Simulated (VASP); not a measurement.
Consider the following.

```
TaC
1.0
    0.00000     2.25584     2.25584
    2.25584     0.00000     2.25584
    2.25584     2.25584     0.00000
Ta C
1 1
Direct
  0.00000   0.00000   0.00000
  0.50000   0.50000   0.50000
```

Computed with vdW-DF2, VASP's PBE PAW potentials (set 64) (plane waves; VASP). Settings: 520 eV cut-off, 14×14×14 Γ-centred mesh, first-order Methfessel-Paxton smearing of 0.10 eV, potentials Ta_pv C.

Q: Give the stress tensor in GPa (positive for a compressed cell).

A: 
```
9.24  0.00  0.00
0.00  9.24  0.00
0.00  0.00  9.24
```
The pressure is its mean diagonal, 9.24 GPa.

The compound is TaC in the rock salt structure. This cell is one point of a volume scan, at 0.97 of the reference volume. The electron count is odd and the run is not spin-polarised, which forces a metal.
